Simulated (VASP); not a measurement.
Input for VASP

### POSCAR
```
CaB6
1
    4.1384400000     0.0000000000     0.0000000000
    0.0000000000     4.1384400000     0.0000000000
    0.0000000000     0.0000000000     4.1384400000
Ca B
1 6
Direct
  0.0249030000  -0.0049840000   0.0070660000
  0.1905970000   0.4943170000   0.5107740000
  0.7892830000   0.5021280000   0.4834030000
  0.5074380000   0.2152440000   0.4924240000
  0.5006960000   0.7977330000   0.4961280000
  0.4789740000   0.5090160000   0.2061300000
  0.5081100000   0.4865470000   0.8040750000
```

**KPOINTS**
```
Automatic mesh
0
Gamma
6 6 6
0 0 0
```

INCAR:
```
SYSTEM  =  CaB6
PREC  =  Accurate; ENCUT  =  400; LREAL  =  F
LASPH  =  T
EDIFF  =  1E-6; NELM  =  100; ALGO  =  Normal
ISMEAR  =  0; SIGMA  =  0.272
GGA  =  PE
ISIF  =  2
LWAVE  =  F; LCHARG  =  F
```

POTCAR, in this order: Ca_sv B (PBE.64 set). Program: vasp_std.

Task: Write an equivalent input for the unnamed code.

Result: One equivalent input (not run):
Unnamed-code input:
```yaml
crystal:
  lattice:
    - [4.1384400, 0.0000000, 0.0000000]
    - [0.0000000, 4.1384400, 0.0000000]
    - [0.0000000, 0.0000000, 4.1384400]
  atoms:
    - { symbol: Ca, position: [0.0249030, -0.0049840, 0.0070660] }
    - { symbol: B, position: [0.1905970, 0.4943170, 0.5107740] }
    - { symbol: B, position: [0.7892830, 0.5021280, 0.4834030] }
    - { symbol: B, position: [0.5074380, 0.2152440, 0.4924240] }
    - { symbol: B, position: [0.5006960, 0.7977330, 0.4961280] }
    - { symbol: B, position: [0.4789740, 0.5090160, 0.2061300] }
    - { symbol: B, position: [0.5081100, 0.4865470, 0.8040750] }
kpoints:
  mp_grid: { grid: [6, 6, 6] }
hamiltonian:
  xc: pbe
  pseudopotentials: { kind: paw }
scf:
  occupations: { method: gaussian, width: 0.272 }
  max_iter: 100
output: { forces: true, stress: true, eigenvalues: true }
```
Limits of the translation: each code has its own PAW files, so the cut-off isn't converted (ENCUT is set for VASP's; basis.ecutwfc is left out, and the unnamed code then takes the one that its files recommend); the unnamed code stops its SCF on the density residual and VASP on the energy change (EDIFF).

The structure comes from a computed database's CaB6 entry; how it stands against other phases isn't given here. The cell was not relaxed at this level.
